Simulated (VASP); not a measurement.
# TiOs (Pm-3m) in VASP: notebook

Runs on TiOs. Level: PBEsol. Tasks: single point, relaxation of cell and atoms.

Program: VASP 6.6.1. These are calculated values, not measurements. Logs are shortened: lines on timing, memory, paths and dates and some standing lists are left out, and cuts for length are marked.

## Step 1: The cell of the first run

Symmetry: Pm-3m, No. 221, cubic system. The conventional cell has a = 3.062 Å, b = 3.062 Å, c = 3.062 Å, α = 90.00°, β = 90.00°, γ = 90.00°. Ti (site symmetry m-3m) has 8 Os at 2.65 Å and 6 Ti at 3.06 Å within 3.5 Å. Os (site symmetry m-3m) has 8 Ti at 2.65 Å and 6 Os at 3.06 Å within 3.5 Å.

## Step 2: Single point, PBEsol

Input file INCAR:

```
  PREC = Accurate
  ENCUT = 520
  EDIFF = 1E-6
  ISMEAR = -1
  SIGMA = 0.05
  LREAL = False
  LASPH = True
  NELM = 60
  ALGO = Normal
  ISIF = 2
  LWAVE = False
  LCHARG = False
  GGA = PS
  NBANDS = 17
```

Input file KPOINTS:

```
regular mesh
0
Gamma
  13 13 13
```

Input file POSCAR:

```
TiOs
1.0
    3.0616058389      0.0000000000      0.0000000000
    0.0000000000      3.0616058389      0.0000000000
    0.0000000000      0.0000000000      3.0616058389
Ti Os
1 1
Direct
    0.0000000000      0.0000000000      0.0000000000
    0.5000000000      0.5000000000      0.5000000000
```

Potentials or basis: VASP PAW PBE potentials, release 64 (Ti_sv, Os).

Command:

```console
> cat potpaw_PBE.64/Ti_sv/POTCAR potpaw_PBE.64/Os/POTCAR > POTCAR
> mpirun -np 1 vasp_std > vasp.out
```

OUTCAR:

```text
PREC = Accurate
   ENCUT = 520
   EDIFF = 1E-6
   ISMEAR = -1
   LREAL = False
   LASPH = True
   NELM = 60
   ISIF = 2
   GGA = PS

 ion  position               nearest neighbor table
   1  0.000  0.000  0.000-   2 2.65   2 2.65   2 2.65   2 2.65   2 2.65   2 2.65   2 2.65   2 2.65

   2  0.500  0.500  0.500-   1 2.65   1 2.65   1 2.65   1 2.65   1 2.65   1 2.65   1 2.65   1 2.65

  LATTYP: Found a simple cubic cell.
 ALAT       =     3.0616058389

  Lattice vectors:

 A1 = (   3.0616058389,   0.0000000000,   0.0000000000)
 A2 = (   0.0000000000,   3.0616058389,   0.0000000000)
 A3 = (   0.0000000000,   0.0000000000,   3.0616058389)

Analysis of symmetry for initial positions (statically):
=====================================================================
 Subroutine PRICEL returns:
 Original cell was already a primitive cell.

 Routine SETGRP: Setting up the symmetry group for a
 simple cubic supercell.

 Subroutine GETGRP returns: Found 48 space group operations
 (whereof 48 operations were pure point group operations)
 out of a pool of 48 trial point group operations.

The static configuration has the point symmetry O_h .

Analysis of symmetry for dynamics (positions and initial velocities):
=====================================================================
 Subroutine PRICEL returns:
 Original cell was already a primitive cell.

 Routine SETGRP: Setting up the symmetry group for a
 simple cubic supercell.

 Subroutine GETGRP returns: Found 48 space group operations
 (whereof 48 operations were pure point group operations)
 out of a pool of 48 trial point group operations.

The dynamic configuration has the point symmetry O_h .

 Subroutine INISYM returns: Found 48 space group operations
 (whereof 48 operations are pure point group operations),
 and found     1 'primitive' translations

----------------------------------------------------------------------------------------

                                     Primitive cell

  volume of cell :      28.6977

  direct lattice vectors                    reciprocal lattice vectors
     3.061605839  0.000000000  0.000000000     0.326625978  0.000000000  0.000000000
[... 74 lines left out ...]
   NGX,Y,Z   is equivalent  to a cutoff of  13.03, 13.03, 13.03 a.u.
   NGXF,Y,Z  is equivalent  to a cutoff of  26.06, 26.06, 26.06 a.u.
 SYSTEM =  unknown system
   PREC   = accura    normal or accurate (medium, high low for compatibility)
   ISTART =      0    job   : 0-new  1-cont  2-samecut
   ICHARG =      2    charge: 1-file 2-atom 10-const
   ISPIN  =      1    spin polarized calculation?
   LNONCOLLINEAR =      F non collinear calculations
   LSORBIT =      F    spin-orbit coupling
   LASPH  =      T    aspherical Exc in radial PAW
   ENCUT  =  520.0 eV  38.22 Ry    6.18 a.u.   5.69  5.69  5.69*2*pi/ulx,y,z
   NELM   =     60;   NELMIN=  2; NELMDL= -5     # of ELM steps
   EDIFF  = 0.1E-05   stopping-criterion for ELM
   LREAL  =      F    real-space projection
   EDIFFG = 0.1E-04   stopping-criterion for IOM
   NSW    =      0    number of steps for IOM
   IBRION =     -1    ionic relax: 0-MD 1-quasi-New 2-CG
   NFREE  =      0    steps in history (QN), initial steepest desc. (CG)
   ISIF   =      2    stress and relaxation
   ISYM   =      2    0-nonsym 1-usesym 2-fastsym
   POTIM  = 0.5000    time-step for ionic-motion
   TEBEG  =    0.0;   TEEND  =   0.0 temperature during run
   PSTRESS=    0.0 pullay stress
   NELECT =      20.0000    total number of electrons
   NUPDOWN=      -1.0000    fix difference up-down
   EMIN   =  10.00;   EMAX   =-10.00  energy-range for DOS
   EFERMI =   0.00;   METHOD = LEGACY
   ISMEAR =    -1;   SIGMA  =   0.05  broadening in eV -4-tet -1-fermi 0-gaus
   EFERMI_NEDOS =   21; number of points for ismear=-14 and -15
   IALGO  =     38    algorithm
   IMIX   =      4    mixing-type and parameters
     AMIX     =   0.40;   BMIX     =  1.00
     AMIX_MAG =   1.60;   BMIX_MAG =  1.00
  volume/ion in A,a.u.               =      14.35        96.83
  Fermi-wavevector in a.u.,A,eV,Ry     =   1.451450  2.742844 28.663509  2.106708
  Thomas-Fermi vector in A             =   2.568946
   LORBIT       =      0    0 simple, 1 ext, 2 COOP (PROOUT), +10 PAW based schemes
   GGA     = PS    functional components
   LHFCALC =     F    Hartree Fock is set to
   AEXX    =    0.0000 exact exchange contribution
   IVDW    =     0    specifies the selected vdW correction
   LEPSILON=     F    determine dielectric tensor
   LRPA    =     F    only Hartree local field effects (RPA)
 non-spin polarized calculation
  energy-cutoff  :      520.00
  volume of cell :       28.70
 maximum number of plane-waves:       788
 NGX is ok and might be reduce to    24
   NGX = 11   NGY = 11   NGZ = 11

 number of electron      20.0000007 magnetization

 Free energy of the ion-electron system (eV)
  ---------------------------------------------------
  ext. energy  EPLUGINS =         0.00000000
  ---------------------------------------------------
  free energy    TOTEN  =       -22.02519341 eV

  energy without entropy =      -22.02212120  energy(sigma->0) =      -22.02365731

 E-fermi :   9.5246     XC(G=0): -13.3240

 val. band max:        9.4096715080   @ k =   0.4615   0.3846   0.0769
 cond. band min:       9.5529004831   @ k =   0.3846   0.0769   0.0769
 fundamental gap:      0.1432289751
 Fermi energy:         9.5245992049

 k-point     1 :       0.0000    0.0000    0.0000
  band No.  band energies     occupation
      1     -47.2315      2.00000
      2     -23.4714      2.00000
      3     -23.4714      2.00000
      4     -23.4714      2.00000
      5       0.8550      2.00000
      6       4.0752      2.00000
[... 457 lines left out ...]
      4     -23.4495      2.00000
      5       3.8415      2.00000
      6       4.7628      2.00000
[... 9 lines left out ...]
     16      14.3258      0.00000
     17      19.3324      0.00000

 [... further k-points ...]
[... 5 lines left out ...]
  --------------------------------------------------------------------------------------
  -------------------------------------------------------------------------------------
  Total       -0.0169742     -0.0169742     -0.0169742     -0.0000000     -0.0000000     -0.0000000
  in kB       -0.9476582     -0.9476582     -0.9476582     -0.0000000     -0.0000000     -0.0000000
  external PRESSURE =      -0.9476582 kB  Pullay stress =       0.0000000 kB

 VOLUME and BASIS-vectors are now :
 -----------------------------------------------------------------------------
  energy-cutoff  :      520.00
  volume of cell :       28.70
      direct lattice vectors                 reciprocal lattice vectors
     3.061605839  0.000000000  0.000000000     0.326625978  0.000000000  0.000000000
     0.000000000  3.061605839  0.000000000     0.000000000  0.326625978  0.000000000
     0.000000000  0.000000000  3.061605839     0.000000000  0.000000000  0.326625978

 POSITION                                       TOTAL-FORCE (eV/Angst)
 -----------------------------------------------------------------------------------
      0.00000      0.00000      0.00000         0.000000      0.000000      0.000000
      1.53080      1.53080      1.53080         0.000000      0.000000      0.000000
 -----------------------------------------------------------------------------------
    total drift:                                0.000000      0.000000      0.000000

  FREE ENERGIE OF THE ION-ELECTRON SYSTEM (eV)
  ---------------------------------------------------
  free  energy   TOTEN  =       -22.0251934101 eV

  energy  without entropy=      -22.0221212002  energy(sigma->0) =      -22.02365731
```

OSZICAR:

```text
N       E                     dE             d eps       ncg     rms          rms(c)
DAV:   1     0.167296065257E+03    0.16730E+03   -0.10045E+04  2856   0.134E+03
DAV:   2    -0.127297386313E+02   -0.18003E+03   -0.17316E+03  3073   0.381E+02
DAV:   3    -0.238779025704E+02   -0.11148E+02   -0.10908E+02  3774   0.923E+01
DAV:   4    -0.242056476654E+02   -0.32775E+00   -0.32658E+00  3356   0.141E+01
DAV:   5    -0.242171401420E+02   -0.11492E-01   -0.11490E-01  3748   0.224E+00    0.167E+01
DAV:   6    -0.227386527888E+02    0.14785E+01   -0.90284E+00  2997   0.321E+01    0.106E+01
DAV:   7    -0.222448362140E+02    0.49382E+00   -0.51844E+00  4072   0.178E+01    0.445E+00
DAV:   8    -0.220251755301E+02    0.21966E+00   -0.11000E+00  3086   0.104E+01    0.135E+00
DAV:   9    -0.220244198682E+02    0.75566E-03   -0.82541E-02  3320   0.364E+00    0.407E-01
DAV:  10    -0.220250885485E+02   -0.66868E-03   -0.51276E-03  4126   0.654E-01    0.178E-01
DAV:  11    -0.220252109518E+02   -0.12240E-03   -0.56460E-04  3162   0.217E-01    0.366E-02
DAV:  12    -0.220251926597E+02    0.18292E-04   -0.59390E-05  3652   0.678E-02    0.140E-02
DAV:  13    -0.220251934101E+02   -0.75036E-06   -0.79377E-06  2967   0.264E-02
   1 F= -.22025193E+02 E0= -.22023657E+02  d E =-.307221E-02
```

stdout:

```text
POSCAR found type information on POSCAR TiOs
 POSCAR found :  2 types and       2 ions
 scaLAPACK will be used
 -----------------------------------------------------------------------------
|                                                                             |
|                                                                             |
|     You enforced a specific xc type in the INCAR file but a different       |
|     I HOPE YOU KNOW WHAT YOU ARE DOING!                                     |
|                                                                             |
 -----------------------------------------------------------------------------

 LDA part: xc-table for (Slater+PW92), standard interpolation
 POSCAR, INCAR and KPOINTS ok, starting setup
 FFT: planning ... GRIDC
 FFT: planning ... GRID_SOFT
 FFT: planning ... GRID
 WAVECAR not read
 entering main loop
```

Run time: 21 s. Hardware: 1 thread of Intel Xeon Platinum 8259CL at 2.50GHz (Skylake/Cascade Lake), shared host; peak memory 0.16 GiB.

Results:

```
Free energy            : -22.0252 eV
Pressure               : -0.1 GPa
Band gap on the k mesh : zero (bands 10 and 11 overlap by 1.02 eV)
```

Levels at points of the mesh, in eV from the Fermi level:
```tsv
k point	band 7	band 8	band 9	band 10	band 11	band 12	band 13	band 14
(0.00, 0.00, 0.00)	-5.45	-1.39	-1.39	-1.39	1.86	1.86	3.75	3.75
```

Caveat: the PAW data sets were made with another functional, which shifts forces and pressure a little; spin-orbit coupling is left out, which moves the levels of the heavy elements.

## Step 3: Single point, PBEsol

This run uses another cell than the first one, of 14.21 Å³/atom.

Input file INCAR:

```
SYSTEM = TiOs
  ALGO = Normal
  EDIFF = 1E-6
  ENCUT = 520
  GGA = PS
  ISIF = 2
  ISMEAR = -1
  LASPH = .True.
  LCHARG = .False.
  LREAL = .False.
  LWAVE = .False.
  NBANDS = 17
  NELM = 100
  PREC = Accurate
  SIGMA = 0.05
```

Input file KPOINTS:

```
k-points
0
Gamma
  13 13 13
  0 0 0
```

Input file POSCAR:

```
TiOs
1.0
    3.0513662780      0.0000000000      0.0000000000
    0.0000000000      3.0513662780      0.0000000000
    0.0000000000      0.0000000000      3.0513662780
Ti Os
1 1
Direct
    0.0000000000      0.0000000000      0.0000000000
    0.5000000000      0.5000000000      0.5000000000
```

Potentials or basis: VASP PAW PBE potentials, release 64 (Ti_sv, Os).

Command:

```console
> cat potpaw_PBE.64/Ti_sv/POTCAR potpaw_PBE.64/Os/POTCAR > POTCAR
> mpirun -np 1 vasp_std > vasp.out
```

Wall time 20 s (1 thread of Intel Xeon Platinum 8259CL at 2.50GHz (Skylake/Cascade Lake), shared host); peak memory 0.17 GiB.

It converged, with:

```
Free energy            : -22.0226 eV
Pressure               : 2.7 GPa
Band gap on the k mesh : zero (bands 10 and 11 overlap by 1.06 eV)
```

Levels at points of the mesh, in eV from the Fermi level:
```tsv
k point	band 7	band 8	band 9	band 10	band 11	band 12	band 13	band 14
(0.00, 0.00, 0.00)	-5.53	-1.41	-1.41	-1.41	1.87	1.87	3.80	3.80
```

Caveat: the PAW data sets were made with another functional, which shifts forces and pressure a little; spin-orbit coupling is left out, which moves the levels of the heavy elements.

## Step 4: Single point, PBEsol

This run uses another cell than the first one, of 14.49 Å³/atom.

Input file INCAR:

```
SYSTEM = TiOs
PREC = Accurate
ENCUT = 520
EDIFF = 1E-6
ISMEAR = -1
SIGMA = 0.05
LREAL = .False.
LASPH = .True.
NELM = 100
ALGO = Normal
ISIF = 2
LWAVE = .False.
LCHARG = .False.
GGA = PS
NBANDS = 17
```

Input file KPOINTS:

```
regular mesh
0
Gamma
  13 13 13
  0 0 0
```

Input file POSCAR:

```
TiOs
1.0
    3.0717773615      0.0000000000      0.0000000000
    0.0000000000      3.0717773615      0.0000000000
    0.0000000000      0.0000000000      3.0717773615
Ti Os
1 1
Direct
    0.0000000000      0.0000000000      0.0000000000
    0.5000000000      0.5000000000      0.5000000000
```

Command:

```console
> cat potpaw_PBE.64/Ti_sv/POTCAR potpaw_PBE.64/Os/POTCAR > POTCAR
> mpirun -np 1 vasp_std > vasp.out
```

Run time: 20 s. Hardware: 1 thread of Intel Xeon Platinum 8259CL at 2.50GHz (Skylake/Cascade Lake), shared host; peak memory 0.17 GiB.

The run converged. Its results:

```
Free energy            : -22.0229 eV
Pressure               : -2.7 GPa
Band gap on the k mesh : zero (bands 10 and 11 overlap by 0.99 eV)
```

Levels at points of the mesh, in eV from the Fermi level:
| k point | band 8 | band 9 | band 10 | band 11 | band 12 | band 13 |
| --- | --- | --- | --- | --- | --- | --- |
| (0.00, 0.00, 0.00) | -1.37 | -1.37 | -1.37 | 1.84 | 1.84 | 3.70 |

Caveat: the PAW data sets were made with another functional, which shifts forces and pressure a little; spin-orbit coupling is left out, which moves the levels of the heavy elements.

## Step 5: Relaxation of cell and atoms, PBEsol

Input file INCAR:

```
SYSTEM = TiOs
  ALGO = Normal
  EDIFF = 1E-7
  EDIFFG = -0.01
  ENCUT = 600
  GGA = PS
  IBRION = 2
  ISIF = 3
  ISMEAR = -1
  LASPH = .TRUE.
  LCHARG = .FALSE.
  LREAL = .FALSE.
  LWAVE = .FALSE.
  NELM = 100
  NSW = 80
  PREC = Accurate
  SIGMA = 0.05
```

Input file KPOINTS:

```
k-points
0
G
  13 13 13
  0 0 0
```

Input file POSCAR:

```
TiOs
1.0
    3.0616058389      0.0000000000      0.0000000000
    0.0000000000      3.0616058389      0.0000000000
    0.0000000000      0.0000000000      3.0616058389
Ti Os
1 1
Direct
    0.0000000000      0.0000000000      0.0000000000
    0.5000000000      0.5000000000      0.5000000000
```

Command:

```console
> cat potpaw_PBE.64/Ti_sv/POTCAR potpaw_PBE.64/Os/POTCAR > POTCAR
> mpirun -np 1 vasp_std > vasp.out
```

Run time: 21 s. Hardware: 1 thread of Intel Xeon Platinum 8259CL at 2.50GHz (Skylake/Cascade Lake), shared host; peak memory 0.17 GiB.

It converged, with:

| Quantity | Value |
| --- | --- |
| Free energy | -22.0253 eV |
| Pressure after relaxing | 0.0 GPa |
| Band gap on the k mesh | zero (bands 10 and 11 overlap by 1.02 eV) |

Final structure:
```
Ti Os
1.0
     3.06161    0.00000    0.00000
     0.00000    3.06161    0.00000
     0.00000    0.00000    3.06161
Ti Os
1 1
Direct
  0.00000 0.00000 0.00000
  0.50000 0.50000 0.50000
```

Levels at points of the mesh, in eV from the Fermi level:
```csv
k point,band 6,band 7,band 8,band 9,band 10,band 11,band 12,band 13,band 14
"(0.00, 0.00, 0.00)",-5.45,-5.45,-1.39,-1.39,-1.39,1.86,1.86,3.75,3.75
```

Caveat: the relaxation stopped at its first step, so nothing moved; the PAW data sets were made with another functional, which shifts forces and pressure a little; spin-orbit coupling is left out, which moves the levels of the heavy elements.

## Step 6: Relaxation of cell and atoms, PBEsol

This run uses another cell than the first one, of 14.61 Å³/atom.

Input file INCAR:

```
SYSTEM = TiOs
ALGO = Normal ; EDIFF = 1E-7
EDIFFG = -0.01 ; ENCUT = 600
GGA = PS ; IBRION = 2
ISIF = 3 ; ISMEAR = -1
LASPH = .True. ; LCHARG = .False.
LREAL = .False. ; LWAVE = .False.
NELM = 80 ; NSW = 80
PREC = Accurate ; SIGMA = 0.05
```

Input file KPOINTS:

```
k-points
0
Gamma
  13 13 13
  0 0 0
```

Input file POSCAR:

```
TiOs
1.0
    3.0800000000      0.0000000000      0.0000000000
    0.0000000000      3.0800000000      0.0000000000
    0.0000000000      0.0000000000      3.0800000000
Ti Os
1 1
Direct
    0.0000000000      0.0000000000      0.0000000000
    0.5000000000      0.5000000000      0.5000000000
```

Potentials or basis: VASP PAW PBE potentials, release 64 (Ti_sv, Os).

Command:

```console
> cat potpaw_PBE.64/Ti_sv/POTCAR potpaw_PBE.64/Os/POTCAR > POTCAR
> mpirun -np 1 vasp_std > vasp.out
```

Wall time 1.8 min (1 thread of Intel Xeon Platinum 8259CL at 2.50GHz (Skylake/Cascade Lake), shared host); peak memory 0.2 GiB.

It converged, with:

| Quantity | Value |
| --- | --- |
| Free energy | -22.0255 eV |
| Relaxed volume | 14.35 Å³/atom |
| Relaxed cell | a = 3.062 Å, b = 3.062 Å, c = 3.062 Å, α = 90.00°, β = 90.00°, γ = 90.00° |
| Space group after relaxing (to 0.1 Å) | Pm-3m (No. 221) |
| Energy gained by relaxing | 3.8 meV/atom |
| Ionic steps | 3 |
| Pressure after relaxing | -0.1 GPa |
| Band gap on the k mesh | zero (bands 10 and 11 overlap by 1.02 eV) |

Step by step:
```
step  energy change (eV)  largest force (eV/Å)  pressure (GPa)  volume (Å³)
   1              0.0000                0.0000           -4.66        29.22
   2              0.0411                0.0000           13.11        27.46
   3             -0.0077                0.0000           -0.08        28.71
```

Final structure:
```cif
data_structure
_symmetry_space_group_name_H-M 'P 1'
_symmetry_Int_Tables_number 1
_cell_length_a 3.0619
_cell_length_b 3.0619
_cell_length_c 3.0619
_cell_angle_alpha 90.000
_cell_angle_beta 90.000
_cell_angle_gamma 90.000
_cell_volume 28.71
loop_
_atom_site_label
_atom_site_type_symbol
_atom_site_fract_x
_atom_site_fract_y
_atom_site_fract_z
_atom_site_occupancy
Ti1 Ti 0.00000 0.00000 0.00000 1
Os1 Os 0.50000 0.50000 0.50000 1
```

Levels at points of the mesh, in eV from the Fermi level:
```
           k point  band 6  band 7  band 8  band 9  band 10  band 11  band 12  band 13  band 14
(0.00, 0.00, 0.00)   -5.45   -5.45   -1.39   -1.39    -1.39     1.85     1.85     3.75     3.75
```

Caveat: the PAW data sets were made with another functional, which shifts forces and pressure a little; spin-orbit coupling is left out, which moves the levels of the heavy elements.

## Step 7: Summary

```csv
task,cell,cutoff (eV),gap on the mesh (eV),pressure (GPa)
single point,"a = 3.062 Å, 2 atoms",520,none,-0.1
single point,"a = 3.051 Å, 2 atoms",520,none,2.7
single point,"a = 3.072 Å, 2 atoms",520,none,-2.7
relaxation of cell and atoms,"relaxed from a = 3.062 Å, 2 atoms",600,none,0.0
relaxation of cell and atoms,"relaxed from a = 3.080 Å, 2 atoms",600,none,-0.1
```

Alike in all rows: level PBEsol; potentials or basis VASP PAW PBE potentials, release 64 (Ti_sv, Os); no spin polarisation; k mesh 13 × 13 × 13; smearing fermi-dirac 0.05 eV.

Caveats: the PAW data sets were made with another functional, which shifts forces and pressure a little; spin-orbit coupling is left out, which moves the levels of the heavy elements; the relaxation stopped at its first step, so nothing moved (at least some runs).

Absolute energies hang on the potentials; compare differences alone.
